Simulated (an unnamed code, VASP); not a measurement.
# Fe (Fe wire along [111], 19 atoms a period) in two plane-wave programs, part 3 of 3

One calculation is typed for both programs; each brings its own data sets. How far apart do they land? Of the first pair: The structure shown is the start of the unnamed-code relaxation below; VASP solves that cell, so the two are compared at the walk's first step.

VASP 6.6.1 and the unnamed code.

So far. Step 4 (Comparison): The forces differ by 9.9 meV/Å r.m.s., which is 5.7 % of the r.m.s. force of 0.174 eV/Å (both taken over all components). Moments aren't recorded for both runs of this pair, so they may hold unlike magnetic states. Step 5 (unnamed code: relaxation, PBE): This is the run of step 2 again, met here at its other cell.

**6. VASP: single point, PBE, cell relaxed in part, pair 2**

Level of this step: PBE, spin-polarised from a ferromagnetic start; plane waves and PAW (Fe) (VASP).

The same cell, functional, mesh and smearing now go to VASP, with its own data sets.

Contents of INCAR:

```
SYSTEM = Fe
PREC = Accurate
ENCUT = 600
EDIFF = 1E-06
NELM = 200
ISMEAR = -1
SIGMA = 0.05
LREAL = .FALSE.
ALGO = Normal
GGA = PE
NBANDS = 133
ISPIN = 2
MAGMOM = 2.7 2.28 2.7 2.7 2.7 2.43 2.7 2.43 2.43 2.7 2.7 2.43 2.43 2.7 2.43 2.7 2.7 2.7 2.7
LASPH = .TRUE.
LMAXMIX = 4
LORBIT = 11
LWAVE = .FALSE.
LCHARG = .FALSE.
ISIF = 2
GGA_COMPAT = .FALSE.
KPAR = 4
```

Contents of POSCAR:

```
Fe
1.0
   14.8040000000      0.0000000000      0.0000000000
    0.0000000000     16.0430000000      0.0000000000
    0.0000000000      0.0000000000      2.4511398170
Fe
19
Direct
    0.3640158134      0.2828959690      0.9993314786
    0.5000000000      0.5000000000      0.0000000000
    0.6359841866      0.2828959690      0.9993314786
    0.7720046472      0.5000000000      0.0000000000
    0.2331559076      0.6420038373      0.3713832704
    0.3646669429      0.4279978140      0.3257211651
    0.5000000000      0.2160129234      0.3696234189
    0.5000000000      0.6439871704      0.3265749303
    0.6353330571      0.4279978140      0.3257211651
    0.7668440925      0.6420038373      0.3713832704
    0.2331559076      0.3579961627      0.6286167296
    0.3646669429      0.5720021860      0.6742788349
    0.5000000000      0.3560128296      0.6734250697
    0.5000000000      0.7839870766      0.6303765811
    0.6353330571      0.5720021860      0.6742788349
    0.7668440925      0.3579961627      0.6286167296
    0.2279953529      0.5000000000      0.0000000000
    0.3640158134      0.7171040310      0.0006685214
    0.6359841866      0.7171040310      0.0006685214
```

Contents of KPOINTS:

```
Automatic mesh
0
Gamma
1 1 33
0 0 0
```

The projector-augmented-wave data sets are Fe (PBE family, release 64).

Started as:

```console
$ mpirun -np 4 vasp_std
```

The log of the run:

```text
[banner, memory and clock lines left out]
running    4 mpi-ranks, on    1 nodes
[...]
[... a notice as in an earlier step ...]

 LDA part: xc-table for (Slater+PW92), standard interpolation
 POSCAR, INCAR and KPOINTS ok, starting setup
[...]
entering main loop
       N       E                     dE             d eps       ncg     rms          rms(c)
DAV:   1     0.135154222683E+04    0.13515E+04   -0.65016E+04  9052   0.127E+03
DAV:   2    -0.449846814784E+02   -0.13965E+04   -0.12804E+04  9044   0.296E+02
DAV:   3    -0.156775734815E+03   -0.11179E+03   -0.93881E+02  9445   0.123E+02
DAV:   4    -0.160572443632E+03   -0.37967E+01   -0.37334E+01  9960   0.250E+01
[...]
DAV:  38    -0.143649085458E+03   -0.84676E-05   -0.56628E-07  6679   0.203E-03    0.164E-03
DAV:  39    -0.143649087385E+03   -0.19274E-05   -0.12549E-07  6375   0.183E-03    0.733E-04
DAV:  40    -0.143649087982E+03   -0.59638E-06   -0.70590E-08  6175   0.887E-04
   1 F= -.14364909E+03 E0= -.14357143E+03  d E =-.155320E+00  mag=    50.5069
```

Parts of OUTCAR (step 6):

```text
  Total       -0.3457377     -0.1882542     -0.1227522      0.0000000     -0.0089660      0.0000000
  in kB       -0.9515346     -0.5181105     -0.3378370      0.0000000     -0.0246760      0.0000000
  external PRESSURE =      -0.6024940 kB  Pullay stress =       0.0000000 kB

 POSITION                                       TOTAL-FORCE (eV/Angst)
 -----------------------------------------------------------------------------------
      5.38889      4.53850      2.44950         0.003396      0.005793     -0.000290
      7.40200      8.02150      0.00000         0.000000      0.000000      0.000000
      9.41511      4.53850      2.44950        -0.003396      0.005793     -0.000290
     11.42876      8.02150      0.00000        -0.007699      0.000000      0.000000
      3.45164     10.29967      0.91031         0.014549     -0.008105     -0.006931
      5.39853      6.86637      0.79839        -0.022389     -0.011943      0.005176
      7.40200      3.46550      0.90600         0.000000      0.015079     -0.007197
      7.40200     10.33149      0.80048         0.000000      0.026332      0.004751
      9.40547      6.86637      0.79839         0.022389     -0.011943      0.005176
     11.35236     10.29967      0.91031        -0.014549     -0.008105     -0.006931
      3.45164      5.74333      1.54083         0.014549      0.008105      0.006931
      5.39853      9.17663      1.65275        -0.022389      0.011943     -0.005176
      7.40200      5.71151      1.65066         0.000000     -0.026332     -0.004751
      7.40200     12.57750      1.54514         0.000000     -0.015079      0.007197
[...]
-----------------------------------------------------------------------------------
    total drift:                               -0.000001      0.000000     -0.000000

  FREE ENERGIE OF THE ION-ELECTRON SYSTEM (eV)
  ---------------------------------------------------
  free  energy   TOTEN  =      -143.6490879817 eV

  energy  without entropy=     -143.4937676508  energy(sigma->0) =     -143.57142782

 magnetization (x)
# of ion       s       p       d       tot
------------------------------------------
    1       -0.003  -0.021   2.711   2.686
    2       -0.014  -0.055   2.349   2.280
    3       -0.003  -0.021   2.711   2.686
    4       -0.004  -0.021   2.711   2.686
    5        0.006   0.013   2.725   2.744
    6       -0.016  -0.059   2.482   2.407
    7        0.006   0.013   2.724   2.743
    8       -0.016  -0.059   2.483   2.409
    9       -0.016  -0.059   2.482   2.407
   10        0.006   0.013   2.725   2.744
   11        0.006   0.013   2.725   2.744
   12       -0.016  -0.059   2.482   2.407
   13       -0.016  -0.059   2.483   2.409
[...]
--------------------------------------------------
tot         -0.092  -0.456  49.854  49.306

[... 1 part as in an earlier step ...]

[... 2 further parts left out ...]
[key lines of the parts left out:]
E-fermi :  -0.2830
```

**7. Differences**

What differs besides the data sets and the points named for the pairs above, as far as they apply: the data sets hold 304 valence electrons in the unnamed code (on its PAW soft_1 files) and 152 in VASP; the cutoff is 420 eV in the unnamed code and 600 eV in VASP; the unnamed code's pressure holds a Pulay correction, VASP's none; site moments are counted in spheres of each program's own size. Total energies have different zeros and are not compared.

The two programs side by side:

| quantity | unnamed code | VASP | difference |
| --- | --- | --- | --- |
| pressure (GPa) | -0.01 | -0.06 | +0.05 |
| total moment (μB) | 50.39 | 50.51 | -0.12 |
| moment on Fe5 (μB) | 2.70 | 2.74 | -0.04 |
| moment on Fe16 (μB) | 2.70 | 2.74 | -0.04 |
| moment on Fe11 (μB) | 2.70 | 2.74 | -0.04 |
| moment on Fe10 (μB) | 2.70 | 2.74 | -0.04 |
| moment on Fe14 (μB) | 2.70 | 2.74 | -0.04 |
| moment on Fe7 (μB) | 2.70 | 2.74 | -0.04 |
| moment on Fe1 (μB) | 2.70 | 2.69 | +0.01 |
| moment on Fe3 (μB) | 2.70 | 2.69 | +0.01 |

The largest component of a force difference here is 28 meV/Å.

**8. Outcome**

```yaml
r_m_s_force_difference_single_point_pbe_start_cell_pair_1: 9.9 meV/Å
difference_in_total_moment_single_point_pbe_cell_relaxed_in_part_pair_2: -0.12 μB
r_m_s_force_difference_single_point_pbe_cell_relaxed_in_part_pair_2: 11 meV/Å
```

What this shows: The r.m.s. force difference is 11 meV/Å (single point, PBE, cell relaxed in part, pair 2), at about the 12 meV/Å picked in this series as the mark of a large difference. The data sets hold unlike numbers of valence electrons (304 in the unnamed code and 152 in VASP), so part of the differences may come from the potentials. How closely two codes agree says nothing of how well the functional describes the real material.

[Lines on the potential files, build, host, timing and source positions are cut from VASP's logs without a mark.]

[Logs are printed without paths, hosts, clocks, repeated set-up lines and the standing remarks that a program may print on its own settings, such as how far it seeks lower states.]

[Hosts, paths, dates, database ids (printed as entryN), source tags and the programs' standing remarks are cut or masked in the printed files.]

[VASP runs that did not converge can be left out without a line of their own.]
